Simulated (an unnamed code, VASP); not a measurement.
**Cross-check of Zr (Zr strained to the junction's net) between VASP and the unnamed code**

One calculation is typed for both programs; each brings its own data sets. How far apart do they land? The structure shown is the end of the unnamed-code relaxation below.

Method: plane waves, with VASP 6.6.1 beside it; PBE, in the unnamed code.

**1. The starting structure**

The structure is hexagonal, space group P6_3/mmc (No. 194). Conventional cell: a = 3.230 Å, b = 3.230 Å, c = 5.178 Å, α = 90.00°, β = 90.00°, γ = 120.00°. Nearest to Zr lie 12 Zr at 3.19 to 3.23 Å.

**2. The unnamed code: relaxation, PBE**

The unnamed code runs on its default PAW (the set named soft_2) files.

This run makes the geometry at which the two programs are then compared.

Contents of input.yaml:

```yaml
crystal:
  lattice:
    - [3.23, 0.0, 0.0]
    - [-1.615, 2.7972620542, 0.0]
    - [0.0, 0.0, 5.17]
  atoms:
    - { symbol: Zr, position: [0.0, 0.0, 0.0] }
    - { symbol: Zr, position: [0.3333333333, 0.6666666667, 0.5] }
kpoints:
  mp_grid: { grid: [12, 12, 6] }
scf:
  occupations: { method: fermi_dirac, width: 0.1 }
  max_iter: 150
hamiltonian:
  xc: pbe
relax:
  f_tol: 0.01
  max_steps: 40
  cell: { fix: [a, b, angles] }
```

Started as:

```bash
$ dft run input.yaml --threads 4 --pin off --max-ram 10240MiB --backend cpu --events-out ev --progress --plain --runs-dir out
```

Numbers of over 12 decimals in the logs are rounded to 6 here.

The log of the run:

```text
Engine: dft, aarch64-unknown-linux-gnu
Pseudopotentials: kind: paw
Pseudopotential: Zr, paw, valence charge 12, recommended cutoff 420 eV (normal), Zr.paw
Functional definition: PBE
  parameter kappa = 0.804
  parameter beta = 0.066725
  exchange = pbe_x(kappa = kappa, mu = beta*pi^2/3)
  correlation = pbe_c(beta = beta)
Crystal: 2 atoms, lattice volume = 46.712 Å³
Basis set: ecut = 420 eV, 941 PW (Γ), exchange–correlation on 48×48×72 points (8 copies of the dense FFT grid, shifted against one another)
Bands: 16, of which v1, the nominal top of the filled ones, is band 12 counted from 1 (11 counted from 0)
Symmetry: 24 space group operations
Space group: P63/mmc (ITA 194), of the structure as read, at distance tolerance 3.6e-5 Å
k-points: 76 of 864
Non-local potential: Zr, projectors of the file, l = 0: 3, l = 1: 2, l = 2: 2, l = 3: 2
PAW form: soft (Blöchl's): semilocal exchange-correlation on the pseudo side does not see the compensation charge
PAW one-centre angular grid: Zr, 590 points (default); XC on 64 Gauss nodes
Initial density: superposition of atomic densities (neutral atoms: chi_scale 0, normalization atom), corrected by the library's trained network
Initial wavefunctions: pseudopotential atomic-orbital guess
Functional: x = pbe(κ = 0.804, μ = 0.219515), c = pbe(β = 0.066725)
SCF iter   1: F=—  HF=-8367.705173 eV  |F-HF|=—  |Δ(HF+E_count)|=         —  Δρ=2.72e-3  dr2=1.26e-3  ethr=1.77e-3  ⟨swp⟩=4.8  Hψ=5141  notcnv=0
preconditioner: auto → Kerker (q_TF=auto, 2.442 Å⁻¹)  [metal: Δε(μ)=0.013 eV  Ē_g=3.134 eV  σ=0.100 eV  W_gap=0.03  n_scr=10 (ndim 8)  ℏωp=15.4 eV  f_vac=0.000  D(μ)=2.12/eV (n_scr^D=22)]
SCF iter   2: F=—  HF=-8367.704377 eV  |F-HF|=—  |Δ(HF+E_count)|=   7.96e-4  Δρ=1.65e-3  dr2=5.13e-4  ethr=5.26e-6  ⟨swp⟩=2.6  Hψ=2659  notcnv=0
SCF iter   3: F=—  HF=-8367.704715 eV  |F-HF|=—  |Δ(HF+E_count)|=   3.38e-4  Δρ=2.84e-4  dr2=2.47e-5  ethr=2.14e-6  ⟨swp⟩=3.0  Hψ=2198  notcnv=0
SCF iter   4: F=—  HF=-8367.704705 eV  |F-HF|=—  |Δ(HF+E_count)|=   9.32e-6  Δρ=1.06e-4  dr2=4.10e-6  ethr=1.03e-7  ⟨swp⟩=2.6  Hψ=2046  notcnv=0
iter 5 did not close the SCF: its close was put off for the readings that it lacked (scf_convergence_deferred on its scf_iter line)
SCF iter   5: F=-8367.704705 eV  HF=-8367.704705 eV  |F-HF|=2.36e-9  |Δ(HF+E_count)|=   3.46e-7  Δρ=1.45e-5  dr2=6.58e-8  ethr=1.71e-8  ⟨swp⟩=2.9  Hψ=2254  notcnv=0
SCF iter   6: F=-8367.704705 eV  HF=-8367.704705 eV  |F-HF|=9.97e-10  |Δ(HF+E_count)|=   8.26e-9  Δρ=3.18e-6  dr2=3.24e-9  ethr=2.74e-10  ⟨swp⟩=2.0  Hψ=3820  notcnv=0
SCF 1 converged in 6 iterations: F = -8367.704705 eV  dr2 = 3.24e-9
  greatest PAW one-centre occupation: 0.996 electrons in one spin orbital (limit 2), on the Zr atom at site 1 (counted from 0), in its partial waves of l = 0
relax step   1: F+E_penalty+E_count = -8367.70470510 eV  Δ(F+E_penalty+E_count) = +0.000e0 eV  max|allowed force component| = 8.095e-17 eV/Å  Δτ_max = 0.0000 Å  P = +0.216 GPa  Ω = 46.712 Å³  fix = [a, b, alpha, beta, gamma]  reactions: a +0.192, b +0.192 GPa  (6 SCF iters, dr2 threshold 1.00e-7 eV, accepted)
[...]
relax step   2: F+E_penalty+E_count = -8367.70473559 eV  Δ(F+E_penalty+E_count) = -3.049e-5 eV  max|allowed force component| = 3.238e-17 eV/Å  Δτ_max = 0.0000 Å  P = -0.029 GPa  Ω = 46.829 Å³  energy of the carried Pulay correction = -1.358e-5 eV  fix = [a, b, alpha, beta, gamma]  reactions: a +0.028, b +0.028 GPa  (3 SCF iters, dr2 threshold 1.76e-7 eV, accepted)
[...]
relax step   3: F+E_penalty+E_count = -8367.70475883 eV  Δ(F+E_penalty+E_count) = -2.324e-5 eV  max|allowed force component| = 7.980e-17 eV/Å  Δτ_max = 0.0000 Å  P = +0.057 GPa  Ω = 46.788 Å³  energy of the carried Pulay correction = -8.820e-6 eV  fix = [a, b, alpha, beta, gamma]  reactions: a +0.085, b +0.085 GPa  (3 SCF iters, dr2 threshold 5.14e-8 eV, accepted)
[...]
relax step   4: F+E_penalty+E_count = -8367.70476891 eV  Δ(F+E_penalty+E_count) = -1.008e-5 eV  max|allowed force component| = 6.361e-17 eV/Å  Δτ_max = 0.0000 Å  P = +0.057 GPa  Ω = 46.788 Å³  fix = [a, b, alpha, beta, gamma]  reactions: a +0.085, b +0.085 GPa  stress off target by 5.08e-4 GPa on what of the cell is left free  SCF on the basis re-selected at this cell (its energy is not comparable with the rows above)  (4 SCF iters)
basis re-selected at this cell: Δ(F+E_penalty+E_count) = -1.008e-5 eV, ΔP = +0.000 GPa vs the last step (what re-selecting the basis moved, of the pressure what is left beyond the Pulay correction that the steps carried, after the strain that the cell walked since its last selection, with what the two solves' SCF thresholds leave and, on support functions, any second-order correction that the steps lacked; it is no m [...]
SCF converged after 4 iterations
Free energy (F): -8367.704769 eV
Harris-Foulkes:  -8367.704769 eV  (|F-HF|=2.00e-11)
Internal energy: -8367.632790 eV  (E = F + TS)
E sigma→0 (E₀):  -8367.668780 eV
Entropy (-TS):   -0.071979 eV (-35.989 meV/atom)
Fermi energy:    13.899809 eV
--- Per-component energies (eV) ---
  E_band       = -195.551991
  E_kinetic    = 665.018677
  E_local      = -1258.265614  (includes V_loc(G=0)·N_el)
  E_nonlocal   = 161.048561
  E_hartree    = 389.471205
  E_xc         = -322.817606
  E_vxc        = -381.183575  (∫ρ·V_xc dr)
  E_paw        = -5908.236519  (= ΣΔE_a)
  E_vpaw       = -161.112504  (= ΣTr[D̂ρ^β])
  E_aug_tail   = 0.000049  (compensation charges beyond the density's cutoff)
  E_ewald      = -2093.851544
  E_smearing   = -0.071979  (= −TS)
  E_closure    = 0.000000  (closes the sum)
  Σ components = -8367.704769   (vs F -8367.704769, Δ=0.00e0)
--- Forces (eV/Å), atoms counted from 1 ---
  atom   1  Zr    -0.00000000     0.00000000     0.00000000
  atom   2  Zr     0.00000000    -0.00000000     0.00000000
  max |Σ_I F_I| component: 9.25e-18 eV/Å
--- Stress (GPa, compression-positive) ---
        0.085491      -0.000000       0.000000
        0.000000       0.085491       0.000000
        0.000000       0.000000      -0.000508
  P = ⅓ Tr σ = 0.0568 GPa (0.568 kbar)
--- Band table (eV; the first three rows and the last of 76) ---
  k-point 0: bands = [... 8 lower, 8.2876, 10.9080, 14.7998, 14.7998, 14.8852, 15.0317, 15.4728, 15.4728]
  k-point 1: bands = [... 8 lower, 8.5149, 10.8806, 14.6398, 14.7001, 14.7001, 14.7127, 15.3127, 15.3127]
  k-point 2: bands = [... 8 lower, 9.1408, 10.6404, 14.0344, 14.3027, 14.6187, 14.6187, 14.9864, 14.9864]
  k-point 75: bands = [... 8 lower, 12.5031, 12.5031, 12.6672, 12.6672, 13.8908, 13.8908, 15.9449, 15.9449]
--- Relaxed structure (3 steps of the walk, 3 accepted, 1 SCFs on fresh bases) ---
  F+E_penalty+E_count = -8367.70476891 eV   max|allowed force component| = 6.361e-17 eV/Å   (the final SCF, on the basis selected at the relaxed cell)
  cell:  # Å, volume = 46.7876 Å³
    - [3.230000, 0, 0.0]
    - [-1.615000, 2.797262, 0.0]
    - [0.0, 0.0, 5.178396]
  atoms:
    - { symbol: Zr, position: [9.251858539620032e-18, -5.0885221963063393e-17, 0.0] }
    - { symbol: Zr, position: [0.333333, 0.666667, 0.5] }
```

It took 6.3 s on 4 threads of Arm Neoverse V1, shared host; peak memory 0.39 GiB.

The column dr2 measures how far the density is from self-consistency, as an energy; F and HF (Harris–Foulkes) agree once it is small.

**3. VASP: single point, PBE**

The same cell, functional, mesh and smearing now go to VASP, with its own data sets.

Lines of VASP's logs that name or quote its potential files are left out.

Contents of INCAR:

```
SYSTEM = Zr
PREC = Accurate
ENCUT = 500
EDIFF = 1E-06
NELM = 120
ISMEAR = -1
SIGMA = 0.1
LREAL = .FALSE.
ALGO = Normal
GGA = PE
NBANDS = 18
LASPH = .TRUE.
LORBIT = 11
LWAVE = .FALSE.
LCHARG = .FALSE.
ISIF = 2
GGA_COMPAT = .FALSE.
KPAR = 2
```

Contents of POSCAR:

```
Zr
1.0
    3.2300000000      0.0000000000      0.0000000000
   -1.6150000000      2.7972620542      0.0000000000
    0.0000000000      0.0000000000      5.1783963538
Zr
2
Direct
    0.0000000000      0.0000000000      0.0000000000
    0.3333333333      0.6666666667      0.5000000000
```

Contents of KPOINTS:

```
Automatic mesh
0
Gamma
12 12 6
0 0 0
```

Potentials, in the order of the species: Zr_sv (PBE family, release 64).

Started as:

```bash
$ mpirun -np 2 vasp_std
```

The log of the run:

```text
[banner, memory and clock lines left out]
running    2 mpi-ranks, on    1 nodes
 distrk:  each k-point on    1 cores,    2 groups
 distr:  one band on    1 cores,    1 groups

 POSCAR found type information on POSCAR Zr
 POSCAR found :  1 types and       2 ions
 LDA part: xc-table for (Slater+PW92), standard interpolation
 POSCAR, INCAR and KPOINTS ok, starting setup
 FFT: planning ... GRIDC
 FFT: planning ... GRID_SOFT
 FFT: planning ... GRID
 WAVECAR not read
 entering main loop
       N       E                     dE             d eps       ncg     rms          rms(c)
DAV:   1     0.215167399381E+03    0.21517E+03   -0.13260E+04  2736   0.130E+03
DAV:   2    -0.406295438314E+01   -0.21923E+03   -0.21573E+03  3198   0.373E+02
DAV:   3    -0.175202815383E+02   -0.13457E+02   -0.13310E+02  4952   0.689E+01
DAV:   4    -0.177777117427E+02   -0.25743E+00   -0.25707E+00  3208   0.997E+00
DAV:   5    -0.177864935964E+02   -0.87819E-02   -0.87756E-02  4104   0.123E+00    0.142E+01
DAV:   6    -0.171851032376E+02    0.60139E+00   -0.95243E-01  2922   0.771E+00    0.556E+00
DAV:   7    -0.170681838973E+02    0.11692E+00   -0.61512E-01  3836   0.540E+00    0.112E+00
DAV:   8    -0.170742039024E+02   -0.60200E-02   -0.40420E-02  3596   0.151E+00    0.282E-01
DAV:   9    -0.170744062354E+02   -0.20233E-03   -0.17822E-03  3352   0.401E-01    0.347E-02
DAV:  10    -0.170743596568E+02    0.46579E-04   -0.46690E-05  3720   0.419E-02    0.247E-02
DAV:  11    -0.170743596798E+02   -0.23010E-07   -0.11129E-05  2984   0.380E-02    0.357E-03
DAV:  12    -0.170743596876E+02   -0.78116E-08   -0.39366E-07  1682   0.463E-03
   1 F= -.17074360E+02 E0= -.17038385E+02  d E =-.719500E-01
```

OUTCAR, selected parts (step 3):

```text
ion  position               nearest neighbor table
   1  0.000  0.000  0.000-   2 3.19   2 3.19   2 3.19   2 3.19   2 3.19   2 3.19
   2  0.333  0.667  0.500-   1 3.19   1 3.19   1 3.19   1 3.19   1 3.19   1 3.19

  LATTYP: Found a hexagonal cell.
 ALAT       =     3.2300000000
 C/A-ratio  =     1.6032186854

 Subroutine GETGRP returns: Found 24 space group operations
 (whereof 12 operations were pure point group operations)

The static configuration has the point symmetry D_3h.
 The point group associated with its full space group is D_6h.

 Found     76 irreducible k-points:

   k-points           NKPTS =     76   k-points in BZ     NKDIM =     76   number of bands    NBANDS=     18

   dimension x,y,z NGX =    24 NGY =   24 NGZ =   40
   dimension x,y,z NGXF=    48 NGYF=   48 NGZF=   80

   ENCUT  =  500.0 eV  36.75 Ry    6.06 a.u.   5.89  5.89  9.44*2*pi/ulx,y,z

   NELECT =      24.0000    total number of electrons

 k-points in reciprocal lattice and weights: Automatic mesh
   0.00000000  0.00000000  0.00000000       0.001
   0.08333333  0.00000000  0.00000000       0.007
   0.16666667  0.00000000  0.00000000       0.007
   0.25000000 -0.00000000  0.00000000       0.007
   0.33333333  0.00000000  0.00000000       0.007
   0.41666667 -0.00000000  0.00000000       0.007
   0.50000000 -0.00000000  0.00000000       0.003
   0.08333333  0.08333333  0.00000000       0.007
   0.16666667  0.08333333  0.00000000       0.014
[...]
0.33333333  0.25000000  0.50000000       0.014
   0.33333333  0.33333333  0.50000000       0.002

 average (electrostatic) potential at core
       1 -74.6865       2 -74.6865

 E-fermi :   8.9127

 k-point     1 :       0.0000    0.0000    0.0000
  band No.  band energies     occupation
    ...
      6     -17.4287      2.00000
      7     -17.4199      2.00000
      8     -17.4199      2.00000
      9       3.2910      2.00000
     10       5.9177      2.00000
     11       9.8135      0.00024
     12       9.8135      0.00024
     13       9.8987      0.00010
     14      10.0429      0.00002
     15      10.4865      0.00000
    ...

 k-point     2 :       0.0833    0.0000    0.0000
  band No.  band energies     occupation
    ...
      6     -17.4685      2.00000
      7     -17.4373      2.00000
      8     -17.4262      2.00000
      9       3.4853      2.00000
     10       6.0962      2.00000
     11       9.3616      0.02223
     12       9.6683      0.00105
     13       9.9936      0.00004
     14      10.2282      0.00000
     15      10.3399      0.00000
    ...

 k-point     3 :       0.1667    0.0000    0.0000
  band No.  band energies     occupation
    ...
      8     -17.4447      2.00000
      9       4.0313      2.00000
     10       6.5501      2.00000
     11       8.7911      1.54306
     12       8.8598      1.25871
     13       9.9028      0.00010
     14      10.5216      0.00000
     15      10.5610      0.00000
     16      10.5713      0.00000
     17      10.7427      0.00000
    ...

  Total        0.0358142      0.0358142      0.0087813      0.0000000     -0.0000000     -0.0000000
  in kB        1.2264066      1.2264066      0.3007046      0.0000000     -0.0000000     -0.0000000
  external PRESSURE =       0.9178393 kB  Pullay stress =       0.0000000 kB

  energy-cutoff  :      500.00
  volume of cell :       46.79
      direct lattice vectors                 reciprocal lattice vectors
     3.230000000  0.000000000  0.000000000     0.309597523  0.178746213  0.000000000
    -1.615000000  2.797262054  0.000000000     0.000000000  0.357492427  0.000000000
     0.000000000  0.000000000  5.178396354     0.000000000  0.000000000  0.193109977

 POSITION                                       TOTAL-FORCE (eV/Angst)
 -----------------------------------------------------------------------------------
      0.00000      0.00000      0.00000         0.000000      0.000000      0.000000
     -0.00000      1.86484      2.58920        -0.000000      0.000000      0.000000
 -----------------------------------------------------------------------------------
    total drift:                                0.000000     -0.000000     -0.000000

  FREE ENERGIE OF THE ION-ELECTRON SYSTEM (eV)
  ---------------------------------------------------
  free  energy   TOTEN  =       -17.0743596876 eV

  energy  without entropy=      -17.0024096886  energy(sigma->0) =      -17.03838469

 total charge
# of ion       s       p       d       tot
------------------------------------------
    1        2.232   5.959   1.622   9.813
    2        2.232   5.959   1.622   9.813
--------------------------------------------------
tot          4.464  11.919   3.244  19.626

[... 3 further parts left out ...]
```

The run ends at a pressure of 0.09 GPa.

**4. Comparison**

Known differences besides the potentials themselves: the cutoff is 420 eV in the unnamed code and 500 eV in VASP; the unnamed code's pressure holds a Pulay correction, VASP's none. Total energies have different zeros and are not compared.

The two programs side by side:

```tsv
quantity	unnamed code	VASP	difference
pressure (GPa)	0.06	0.09	-0.03
```

**5. What came out**

```
difference in pressure (single point, PBE) : -0.035 GPa
```

What this shows: The difference in pressure is -0.035 GPa (single point, PBE), within the 1 GPa picked in this series as the mark of a large difference. Such differences can come from data sets, numerical settings and the points named under the comparisons, not from the functional's error against experiment.

[Lines on the potential files, build, host, timing and source positions are cut from VASP's logs without a mark.]

[Logs are printed without paths, hosts, clocks, repeated set-up lines and the standing remarks that a program may print on its own settings, such as how far it seeks lower states.]

[Hosts, paths, dates, database ids (printed as entryN), source tags and the programs' standing remarks are cut or masked in the printed files.]

[VASP runs that did not converge can be left out without a line of their own.]
